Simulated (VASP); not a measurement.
# VASP 6.6.1 run: MgS

INCAR

```
EDIFF = 1E-7
PREC = Accurate
IBRION = -1
NBANDS = 11
SIGMA = 5
LREAL = .FALSE.
NELM = 99
ISIF = 2
GGA = PE
LCHARG = .FALSE.
LASPH = .TRUE.
LWAVE = .FALSE.
ISMEAR = -1
NSW = 0
ENCUT = 520
```

KPOINTS

```
KPOINTS created by Atomic Simulation Environment
0
Gamma
8 8 8
0 0 0
```

POSCAR

```
Mg S
 1.0000000000000000
     0.0000000000000000    2.8308768411999998    2.7459505360000001
     2.8308768411999998    0.0000000000000000    2.7459505360000001
     2.8308768411999998    2.8308768411999998    0.0000000000000000
 Mg  S
   1   1
Cartesian
  0.0000000000000000  0.0000000000000000  0.0000000000000000
  1.4154384205999999  1.4154384205999999  1.3729752680000000
```

The recommended PBE PAW datasets give the neutral cell 8 valence electrons.

Command

```
mpirun -np 1 vasp_std
```

Q: How does this run end, and what does it give?

A: It converged. Results: gap between bands v and c on the k mesh 4.60 eV; least direct gap on the k mesh 4.60 eV; pressure 41.0 GPa. Band v is the last that the valence electrons fill when counted band by band, and c is the next.

OSZICAR

```
N       E                     dE             d eps       ncg     rms          rms(c)
DAV:   1    -0.590993841807E+00   -0.59099E+00   -0.34424E+03  1322   0.581E+02
DAV:   2    -0.335608030407E+02   -0.32970E+02   -0.30954E+02  1578   0.100E+02
DAV:   3    -0.357575943906E+02   -0.21968E+01   -0.21444E+01  1581   0.257E+01
DAV:   4    -0.358100586914E+02   -0.52464E-01   -0.51618E-01  1590   0.335E+00
DAV:   5    -0.358142191883E+02   -0.41605E-02   -0.41424E-02  1641   0.460E-01    0.115E+01
DAV:   6    -0.357370732079E+02    0.77146E-01   -0.15597E-01  1478   0.165E+00    0.665E+00
DAV:   7    -0.357308559164E+02    0.62173E-02   -0.95917E-02  1528   0.137E+00    0.111E+00
DAV:   8    -0.357291405440E+02    0.17154E-02   -0.10928E-02  1497   0.453E-01    0.308E-01
DAV:   9    -0.357291758295E+02   -0.35285E-04   -0.58253E-04  1591   0.109E-01    0.482E-02
DAV:  10    -0.357291948713E+02   -0.19042E-04   -0.12588E-04  1505   0.309E-02    0.334E-02
...
DAV:  25    -0.357292153939E+02   -0.27705E-06   -0.27618E-06   712   0.728E-05    0.518E-04
DAV:  26    -0.357292155803E+02   -0.18639E-06   -0.18584E-06   688   0.779E-05    0.513E-04
DAV:  27    -0.357292159054E+02   -0.32502E-06   -0.32439E-06   685   0.427E-05    0.540E-04
DAV:  28    -0.357292161815E+02   -0.27614E-06   -0.27609E-06   685   0.771E-05    0.526E-04
DAV:  29    -0.357292163495E+02   -0.16804E-06   -0.16804E-06   685   0.382E-05    0.547E-04
DAV:  30    -0.357292164980E+02   -0.14843E-06   -0.14829E-06   676   0.540E-05    0.548E-04
DAV:  31    -0.357292166141E+02   -0.11609E-06   -0.11600E-06   676   0.295E-05    0.564E-04
DAV:  32    -0.357292167184E+02   -0.10433E-06   -0.10420E-06   676   0.554E-05    0.555E-04
DAV:  33    -0.357292168057E+02   -0.87279E-07   -0.87381E-07   673   0.362E-05
   1 F= -.35729217E+02 E0= -.10102100E+02  d E =-.512542E+02
```

These settings aren't sound, so the numbers aren't properties of the crystal.

The fault: smearing far too wide.

On sound settings PBE gives a gap of 3.56 eV on its mesh and a pressure of 2.8 GPa for the intended cell. This run's energy (σ→0) differs from it by -825 meV an atom.

Time and hardware: the VASP run behind this (2 atoms in its input) took 47 s (wall time) on one MPI rank of Intel Xeon Platinum 8488C. The host was shared with other jobs, which can slow a run.
